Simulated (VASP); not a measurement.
# Adsorption of Cl2 on Si(100), buckled dimers

Does Cl2 stick to Si(100), buckled dimers, and does it stay whole? The molecule starts over a lower dimer atom site, upright.

Method: PBE with D3(BJ); plane waves and PAW (Si, H), in the first sound run; inputs show where later runs differ, in VASP 6.6.1.

## 1. Set-up

The cell holds 32 atoms: 24 Si and 8 H. Its edges and angles: a = 7.707 Å, b = 7.707 Å, c = 26.930 Å, α = 90.0°, β = 90.0°, γ = 90.0°. It derives from Si. six layers of Si with buckled dimers on top and H below. Vacuum lies along c.

## 2. Relaxing the slab

The free atoms relax, while those held by selective dynamics keep their cut positions.

Contents of INCAR:

```
SYSTEM = Si3H
PREC = Normal
ENCUT = 300
EDIFF = 1E-05
NELM = 120
ISMEAR = 0
SIGMA = 0.05
LREAL = Auto
ALGO = Fast
GGA = PE
IVDW = 12
NBANDS = 80
LORBIT = 11
LWAVE = .FALSE.
LCHARG = .FALSE.
KPAR = 4
NCORE = 2
IBRION = 2
NSW = 40
ISIF = 2
EDIFFG = -0.03
POTIM = 0.4
MAXMIX = 40
IDIPOL = 3
LDIPOL = .TRUE.
DIPOL = 0.5 0.5 0.401
```

Contents of POSCAR:

```
Si3H
1.0
    7.7074639149      0.0000000000      0.0000000000
    0.0000000000      7.7074639149      0.0000000000
    0.0000000000      0.0000000000     26.9303520000
Si H
24 8
Selective dynamics
Direct
    0.0000000000      0.0000000000      0.3157318600  F F F
    0.5000000000      0.0000000000      0.3157318600  F F F
    0.0000000000      0.5000000000      0.3157318600  F F F
    0.5000000000      0.5000000000      0.3157318600  F F F
    0.2500000000      0.0000000000      0.3663253300  F F F
    0.7500000000      0.0000000000      0.3663253300  F F F
    0.2500000000      0.5000000000      0.3663253300  F F F
    0.7500000000      0.5000000000      0.3663253300  F F F
    0.2500000000      0.2500000000      0.4169188000  T T T
    0.7500000000      0.2500000000      0.4169188000  T T T
    0.2500000000      0.7500000000      0.4169188000  T T T
    0.7500000000      0.7500000000      0.4169188000  T T T
    0.0000000000      0.2500000000      0.4675122700  T T T
    0.5000000000      0.2500000000      0.4675122700  T T T
    0.0000000000      0.7500000000      0.4675122700  T T T
    0.5000000000      0.7500000000      0.4675122700  T T T
    0.0000000000      0.0000000000      0.5181057400  T T T
    0.5000000000      0.0000000000      0.5181057400  T T T
    0.0000000000      0.5000000000      0.5181057400  T T T
    0.5000000000      0.5000000000      0.5181057400  T T T
    0.2500000000      0.0973082700      0.5798390600  T T T
    0.7500000000      0.0973082700      0.5538460800  T T T
    0.2500000000      0.4026917300      0.5538460800  T T T
    0.7500000000      0.4026917300      0.5798390600  T T T
    0.0000000000      0.1430561400      0.2784961700  F F F
    0.0000000000      0.8569438600      0.2784961700  F F F
    0.5000000000      0.1430561400      0.2784961700  F F F
    0.5000000000      0.8569438600      0.2784961700  F F F
    0.0000000000      0.6430561400      0.2784961700  F F F
    0.0000000000      0.3569438600      0.2784961700  F F F
    0.5000000000      0.6430561400      0.2784961700  F F F
    0.5000000000      0.3569438600      0.2784961700  F F F
```

Contents of KPOINTS:

```
Automatic mesh
0
Gamma
3 3 1
0 0 0
```

The projector-augmented-wave data sets are Si and H (PBE family, release 64).

Launch:

```sh
$ mpirun -np 8 vasp_std
```

What it wrote:

```text
[banner, memory and clock lines left out]
running    8 mpi-ranks, on    1 nodes
 distrk:  each k-point on    2 cores,    4 groups
 distr:  one band on    2 cores,    1 groups

 POSCAR found type information on POSCAR SiH
 POSCAR found :  2 types and      32 ions
 LDA part: xc-table for (Slater+PW92), standard interpolation
 POSCAR, INCAR and KPOINTS ok, starting setup
 FFT: planning ... GRIDC
 FFT: planning ... GRID_SOFT
 FFT: planning ... GRID
 WAVECAR not read
 entering main loop
       N       E                     dE             d eps       ncg     rms          rms(c)
DAV:   1     0.379130464245E+03    0.37913E+03   -0.24733E+04   656   0.604E+02
DAV:   2    -0.108698847679E+03   -0.48783E+03   -0.47147E+03   896   0.149E+02
DAV:   3    -0.153042881471E+03   -0.44344E+02   -0.43606E+02   768   0.453E+01
DAV:   4    -0.154485387316E+03   -0.14425E+01   -0.14377E+01   904   0.968E+00
DAV:   5    -0.154539319350E+03   -0.53932E-01   -0.53901E-01   912   0.178E+00    0.192E+01
RMM:   6    -0.150748656136E+03    0.37907E+01   -0.26891E+00   640   0.299E+00    0.113E+01
RMM:   7    -0.149334139959E+03    0.14145E+01   -0.44754E+00   643   0.437E+00    0.160E+00
RMM:   8    -0.149298852211E+03    0.35288E-01   -0.50111E-01   663   0.187E+00    0.948E-01
RMM:   9    -0.149269789411E+03    0.29063E-01   -0.16887E-01   664   0.969E-01    0.330E-01
RMM:  10    -0.149269514573E+03    0.27484E-03   -0.40112E-02   742   0.471E-01    0.299E-01
RMM:  11    -0.149268734210E+03    0.78036E-03   -0.64416E-03   675   0.217E-01    0.135E-01
RMM:  12    -0.149267688127E+03    0.10461E-02   -0.50462E-03   658   0.160E-01    0.556E-02
RMM:  13    -0.149269381882E+03   -0.16938E-02   -0.15882E-03   689   0.930E-02    0.309E-02
RMM:  14    -0.149270610521E+03   -0.12286E-02   -0.62116E-04   647   0.568E-02    0.230E-02
RMM:  15    -0.149271687951E+03   -0.10774E-02   -0.28924E-04   628   0.377E-02    0.138E-02
RMM:  16    -0.149272161218E+03   -0.47327E-03   -0.10295E-04   579   0.240E-02    0.800E-03
RMM:  17    -0.149272691596E+03   -0.53038E-03   -0.47980E-05   521   0.167E-02    0.464E-03
RMM:  18    -0.149272801299E+03   -0.10970E-03   -0.18023E-05   457   0.982E-03    0.462E-03
RMM:  19    -0.149272953214E+03   -0.15191E-03   -0.11483E-05   442   0.728E-03    0.121E-03
RMM:  20    -0.149272981398E+03   -0.28185E-04   -0.36961E-06   399   0.433E-03    0.998E-04
RMM:  21    -0.149272999354E+03   -0.17955E-04   -0.10370E-06   340   0.273E-03    0.601E-04
RMM:  22    -0.149273015327E+03   -0.15973E-04   -0.80408E-07   303   0.243E-03    0.381E-04
RMM:  23    -0.149273023211E+03   -0.78844E-05   -0.53154E-07   273   0.212E-03
   1 F= -.15551999E+03 E0= -.15551952E+03  d E =-.155520E+03
 curvature:   0.00 expect dE= 0.000E+00 dE for cont linesearch  0.000E+00
 trial: gam= 0.00000 g(F)=  0.453E+00 g(S)=  0.000E+00 ort = 0.000E+00 (trialstep = 0.100E+01)
 search vector abs. value=  0.453E+00
 bond charge predicted
       N       E                     dE             d eps       ncg     rms          rms(c)
DAV:   1    -0.149693780830E+03   -0.42077E+00   -0.40233E+00   704   0.453E+00    0.932E-01
RMM:   2    -0.149700637464E+03   -0.68566E-02   -0.21611E-01   646   0.127E+00    0.351E-01
RMM:   3    -0.149706163644E+03   -0.55262E-02   -0.44530E-02   668   0.638E-01    0.165E-01
RMM:   4    -0.149707027453E+03   -0.86381E-03   -0.11354E-02   728   0.315E-01    0.127E-01
RMM:   5    -0.149707488049E+03   -0.46060E-03   -0.17289E-03   679   0.121E-01    0.329E-02
RMM:   6    -0.149707530560E+03   -0.42511E-04   -0.58908E-04   735   0.633E-02    0.141E-02
RMM:   7    -0.149707688664E+03   -0.15810E-03   -0.75387E-05   592   0.221E-02    0.934E-03
RMM:   8    -0.149707847573E+03   -0.15891E-03   -0.15898E-05   447   0.103E-02    0.621E-03
RMM:   9    -0.149707888498E+03   -0.40925E-04   -0.62356E-06   438   0.646E-03    0.285E-03
RMM:  10    -0.149707908308E+03   -0.19810E-04   -0.47380E-06   437   0.486E-03    0.901E-04
RMM:  11    -0.149707914956E+03   -0.66478E-05   -0.13978E-06   356   0.319E-03
   2 F= -.15592676E+03 E0= -.15592663E+03  d E =-.406773E+00
[... from here on, the cycles between the ionic steps are left out ...]
   3 F= -.15633608E+03 E0= -.15633589E+03  d E =-.816087E+00
   4 F= -.15635266E+03 E0= -.15635246E+03  d E =-.832672E+00
   5 F= -.15635460E+03 E0= -.15635440E+03  d E =-.834610E+00
   6 F= -.15647247E+03 E0= -.15647222E+03  d E =-.117867E+00
   7 F= -.15650345E+03 E0= -.15650322E+03  d E =-.148854E+00
   8 F= -.15656560E+03 E0= -.15656534E+03  d E =-.621467E-01
   9 F= -.15657743E+03 E0= -.15657714E+03  d E =-.739758E-01
  10 F= -.15659887E+03 E0= -.15659878E+03  d E =-.214458E-01
  11 F= -.15660610E+03 E0= -.15660607E+03  d E =-.286721E-01
  12 F= -.15661316E+03 E0= -.15661315E+03  d E =-.705717E-02
  13 F= -.15661344E+03 E0= -.15661343E+03  d E =-.734035E-02
  14 F= -.15661775E+03 E0= -.15661775E+03  d E =-.431136E-02
  15 F= -.15661798E+03 E0= -.15661797E+03  d E =-.453506E-02
  16 F= -.15662026E+03 E0= -.15662025E+03  d E =-.228099E-02
  17 F= -.15662074E+03 E0= -.15662073E+03  d E =-.276141E-02
  18 F= -.15662057E+03 E0= -.15662056E+03  d E =-.259636E-02
  19 F= -.15662086E+03 E0= -.15662085E+03  d E =-.288798E-02
 curvature:  -0.95 expect dE=-0.818E-03 dE for cont linesearch -0.304E-06
 trial: gam= 0.75545 g(F)=  0.860E-03 g(S)=  0.000E+00 ort = 0.266E-04 (trialstep = 0.280E+01)
 search vector abs. value=  0.216E-02
 bond charge predicted
       N       E                     dE             d eps       ncg     rms          rms(c)
DAV:   1    -0.150402109041E+03    0.14688E-02   -0.11259E-01   640   0.796E-01    0.117E-01
RMM:   2    -0.150402123454E+03   -0.14414E-04   -0.45595E-03   640   0.192E-01    0.871E-02
RMM:   3    -0.150402387244E+03   -0.26379E-03   -0.12516E-03   663   0.102E-01    0.534E-02
RMM:   4    -0.150402475483E+03   -0.88240E-04   -0.42363E-04   722   0.551E-02    0.672E-02
RMM:   5    -0.150402540154E+03   -0.64671E-04   -0.63420E-05   566   0.221E-02    0.693E-02
RMM:   6    -0.150402542637E+03   -0.24829E-05   -0.20387E-05   464   0.120E-02
  20 F= -.15662219E+03 E0= -.15662217E+03  d E =-.133041E-02
 trial-energy change:   -0.001330  1 .order   -0.001302   -0.002463   -0.000141
 step:   2.9687(harm=  2.9687)  dis= 0.00439  next Energy=  -156.622170 (dE=-0.131E-02)
 reached required accuracy - stopping structural energy minimisation
```

It took 4.4 min on 8 MPI ranks of Intel Xeon Platinum 8259CL at 2.50GHz (Skylake/Cascade Lake), shared host; peak memory 3.1 GiB; 35 min of CPU time.

Lines that name or quote the potential files are left out of all logs, and their timing lines are given in words.

Parts of OUTCAR (step 2):

```text
ion  position               nearest neighbor table
   1  0.000  0.000  0.316-  25 1.49  26 1.49   5 2.36   6 2.36
   2  0.500  0.000  0.316-  27 1.49  28 1.49   5 2.36   6 2.36
   3  0.000  0.500  0.316-  29 1.49  30 1.49   7 2.36   8 2.36
   4  0.500  0.500  0.316-  31 1.49  32 1.49   7 2.36   8 2.36
   5  0.250  0.000  0.366-   9 2.36  11 2.36   1 2.36   2 2.36
   6  0.750  0.000  0.366-  10 2.36  12 2.36   1 2.36   2 2.36
   7  0.250  0.500  0.366-   9 2.36  11 2.36   3 2.36   4 2.36
   8  0.750  0.500  0.366-  10 2.36  12 2.36   3 2.36   4 2.36
   9  0.250  0.250  0.417-   5 2.36   7 2.36  13 2.36  14 2.36
  10  0.750  0.250  0.417-   6 2.36   8 2.36  13 2.36  14 2.36
  11  0.250  0.750  0.417-   5 2.36   7 2.36  15 2.36  16 2.36
  12  0.750  0.750  0.417-   6 2.36   8 2.36  15 2.36  16 2.36
  13  0.000  0.250  0.468-   9 2.36  10 2.36  17 2.36  19 2.36
  14  0.500  0.250  0.468-   9 2.36  10 2.36  18 2.36  20 2.36
  15  0.000  0.750  0.468-  11 2.36  12 2.36  17 2.36  19 2.36
  16  0.500  0.750  0.468-  11 2.36  12 2.36  18 2.36  20 2.36
  17  0.000  0.000  0.518-  22 2.28  15 2.36  13 2.36  21 2.65
  18  0.500  0.000  0.518-  22 2.28  16 2.36  14 2.36  21 2.65
  19  0.000  0.500  0.518-  23 2.28  15 2.36  13 2.36  24 2.65
  20  0.500  0.500  0.518-  23 2.28  16 2.36  14 2.36  24 2.65
  21  0.250  0.097  0.580-  23 2.46  18 2.65  17 2.65
  22  0.750  0.097  0.554-  17 2.28  18 2.28  24 2.46
  23  0.250  0.403  0.554-  19 2.28  20 2.28  21 2.46
  24  0.750  0.403  0.580-  22 2.46  20 2.65  19 2.65
  25  0.000  0.143  0.278-   1 1.49
  26  0.000  0.857  0.278-   1 1.49
  27  0.500  0.143  0.278-   2 1.49
  28  0.500  0.857  0.278-   2 1.49
  29  0.000  0.643  0.278-   3 1.49
  30  0.000  0.357  0.278-   3 1.49
  31  0.500  0.643  0.278-   4 1.49
  32  0.500  0.357  0.278-   4 1.49

  LATTYP: Found a simple tetragonal cell.
 ALAT       =     7.7074639149
 C/A-ratio  =     3.4940613796

 Subroutine GETGRP returns: Found  4 space group operations
 (whereof  1 operations were pure point group operations)

The static configuration has the point symmetry C_1 .
 The point group associated with its full space group is C_2v.

 Found      4 irreducible k-points:

   k-points           NKPTS =      4   k-points in BZ     NKDIM =      4   number of bands    NBANDS=     80

   dimension x,y,z NGX =    36 NGY =   36 NGZ =  120
   dimension x,y,z NGXF=    72 NGYF=   72 NGZF=  240

   ENCUT  =  300.0 eV  22.05 Ry    4.70 a.u.  10.89 10.89 38.03*2*pi/ulx,y,z

   NELECT =     104.0000    total number of electrons

 k-points in reciprocal lattice and weights: Automatic mesh
   0.00000000  0.00000000  0.00000000       0.111
   0.33333333  0.00000000  0.00000000       0.222
   0.00000000  0.33333333  0.00000000       0.222
   0.33333333  0.33333333  0.00000000       0.444

 Edisp (eV)   -6.21728

 dipolmoment           0.000000      0.000000      0.029556 electrons x Angstroem

 average (electrostatic) potential at core
       1 -90.2056       2 -90.2056       3 -90.2056       4 -90.2056       5 -90.5555
       6 -90.5772       7 -90.5772       8 -90.5555       9 -90.4819      10 -90.4819
      11 -90.8064      12 -90.8064      13 -90.6484      14 -90.6484      15 -90.8775
      16 -90.8775      17 -90.7337      18 -90.7337      19 -90.7337      20 -90.7337
      21 -90.3002      22 -91.1749      23 -91.1749      24 -90.3002      25 -37.8125
      26 -37.7303      27 -37.8125      28 -37.7303      29 -37.7303      30 -37.8125
      31 -37.7303      32 -37.8125

 E-fermi :  -1.6762

 k-point     1 :       0.0000    0.0000    0.0000
  band No.  band energies     occupation
    ...
     48      -2.4401      2.00000
     49      -2.3365      2.00000
     50      -2.2957      2.00000
     51      -2.0637      2.00000
     52      -2.0492      2.00000
     53      -1.5640      0.00150
     54      -0.7248      0.00000
     55      -0.6448      0.00000
     56      -0.5545      0.00000
     57      -0.3359      0.00000
    ...

 k-point     2 :       0.3333    0.0000    0.0000
  band No.  band energies     occupation
    ...
     48      -2.7723      2.00000
     49      -2.4231      2.00000
     50      -2.3507      2.00000
     51      -2.2303      2.00000
     52      -1.8878      2.00000
     53      -0.9411      0.00000
     54      -0.7978      0.00000
     55      -0.1418      0.00000
     56       0.0510      0.00000
     57       0.2602      0.00000
    ...

 k-point     3 :       0.0000    0.3333    0.0000
  band No.  band energies     occupation
    ...
     48      -2.5665      2.00000
     49      -2.3155      2.00000
     50      -2.1396      2.00000
     51      -2.0057      2.00000
     52      -1.9520      2.00000
     53      -1.4453      0.00000
     54      -0.7142      0.00000
     55      -0.1417      0.00000
     56       0.0202      0.00000
     57       0.1307      0.00000
    ...

 Edisp (eV)   -6.21965

  Total      -5.64045     4.44842    -6.11708     0.00000     0.00000     0.00000
  in kB      -5.64884     4.45503    -6.12618     0.00000     0.00000     0.00000
  external pressure =       -2.44 kB  Pullay stress =        0.00 kB

  energy-cutoff  :      300.00
  volume of cell :     1599.80
      direct lattice vectors                 reciprocal lattice vectors
     7.707463915  0.000000000  0.000000000     0.129744364  0.000000000  0.000000000
     0.000000000  7.707463915  0.000000000     0.000000000  0.129744364  0.000000000
     0.000000000  0.000000000 26.930352000     0.000000000  0.000000000  0.037132823

 POSITION                                       TOTAL-FORCE (eV/Angst)
 -----------------------------------------------------------------------------------
      0.00000      0.00000      8.50277         0.000803     -0.157852     -0.269596
      3.85373      0.00000      8.50277        -0.000803     -0.157852     -0.269596
      0.00000      3.85373      8.50277        -0.000803      0.157852     -0.269596
      3.85373      3.85373      8.50277         0.000803      0.157852     -0.269596
      1.92687      0.00000      9.86527        -0.000000     -0.474689     -0.332532
      5.78060      0.00000      9.86527        -0.000000     -0.287979     -0.296431
      1.92687      3.85373      9.86527        -0.000000      0.287979     -0.296431
      5.78060      3.85373      9.86527        -0.000000      0.474689     -0.332532
      1.92687      1.91590     11.14737        -0.000000      0.023641      0.002769
      5.78060      1.93784     11.14737        -0.000000     -0.023641      0.002769
      1.92687      5.77151     11.28965        -0.000000     -0.001693     -0.011443
      5.78060      5.78969     11.28965        -0.000000      0.001693     -0.011443
      0.00000      1.92687     12.45655        -0.000000     -0.000000      0.005687
      3.85373      1.92687     12.45655        -0.000000     -0.000000      0.005687
      0.00000      5.78060     12.69684        -0.000000     -0.000000      0.010544
      3.85373      5.78060     12.69684        -0.000000     -0.000000      0.010544
      0.11574      0.09212     13.96817        -0.000969      0.005059     -0.005940
      3.73800      0.09212     13.96817         0.000969      0.005059     -0.005940
      7.59173      3.76162     13.96817         0.000969     -0.005059     -0.005940
      3.96947      3.76162     13.96817        -0.000969     -0.005059     -0.005940
      1.92687      0.62130     15.43835        -0.000000      0.015467     -0.010516
      5.78060      0.97687     14.71293        -0.000000     -0.000442     -0.010656
      1.92687      2.87687     14.71293        -0.000000      0.000442     -0.010656
      5.78060      3.23243     15.43835        -0.000000     -0.015467     -0.010516
      0.00000      1.10260      7.50000         0.005363      0.129128      0.315171
      0.00000      6.60486      7.50000        -0.010655     -0.109195      0.281654
      3.85373      1.10260      7.50000        -0.005363      0.129128      0.315171
      3.85373      6.60486      7.50000         0.010655     -0.109195      0.281654
      0.00000      4.95633      7.50000         0.010655      0.109195      0.281654
      0.00000      2.75113      7.50000        -0.005363     -0.129128      0.315171
      3.85373      4.95633      7.50000        -0.010655      0.109195      0.281654
      3.85373      2.75113      7.50000         0.005363     -0.129128      0.315171
 -----------------------------------------------------------------------------------
    total drift:                               -0.000000      0.000000     -0.012440

  FREE ENERGIE OF THE ION-ELECTRON SYSTEM (eV)
  ---------------------------------------------------
  free  energy   TOTEN  =      -156.6221945222 eV

  energy  without entropy=     -156.6221518256  energy(sigma->0) =     -156.62217317

 reached required accuracy - stopping structural energy minimisation

 vacuum level on the upper side and lower side of the slab         3.116         3.046

 total charge
# of ion       s       p       d       tot
------------------------------------------
    1        0.745   1.000   0.000   1.745
    2        0.745   1.000   0.000   1.745
    3        0.745   1.000   0.000   1.745
    4        0.745   1.000   0.000   1.745
    5        0.746   0.953   0.000   1.699
    6        0.746   0.951   0.000   1.697
    7        0.746   0.951   0.000   1.697
    8        0.746   0.953   0.000   1.699
    9        0.754   0.971   0.000   1.726
   10        0.754   0.971   0.000   1.726
   11        0.750   0.911   0.000   1.662
   12        0.750   0.911   0.000   1.662
   13        0.764   0.922   0.000   1.686
   14        0.764   0.922   0.000   1.686
   15        0.750   0.908   0.000   1.658
   16        0.750   0.908   0.000   1.658
   17        0.758   0.908   0.000   1.666
   18        0.758   0.908   0.000   1.666
   19        0.758   0.908   0.000   1.666
   20        0.758   0.908   0.000   1.666
   21        0.825   0.813   0.000   1.638
   22        0.813   0.815   0.000   1.628
   23        0.813   0.815   0.000   1.628
   24        0.825   0.813   0.000   1.638
   25        0.572   0.015   0.000   0.586
   26        0.573   0.015   0.000   0.587
   27        0.572   0.015   0.000   0.586
   28        0.573   0.015   0.000   0.587
   29        0.573   0.015   0.000   0.587
   30        0.572   0.015   0.000   0.586
   31        0.573   0.015   0.000   0.587
   32        0.572   0.015   0.000   0.586
--------------------------------------------------
tot         22.888  22.238   0.000  45.126

[... 1 further part left out ...]
```

The gap is read on the k-mesh alone, so it is an upper bound where the band edges lie off the mesh. The run keeps the 4 symmetry operations of its start, so it cannot find a distortion of lower symmetry.

(Part 1 of 10 ends here.)

[Lines on the potential files, build, host, timing and source positions are cut from VASP's logs without a mark.]

[Logs are printed without paths, hosts, clocks, repeated set-up lines and the standing remarks that a program may print on its own settings, such as how far it seeks lower states.]

[Hosts, paths, dates, database ids (printed as entryN), source tags and the programs' standing remarks are cut or masked in the printed files.]

[Runs that stopped without an error message from VASP are left out.]

[In band tables of VASP the shares of atoms and orbitals are scaled to a sum of 1 inside the atoms' spheres.]
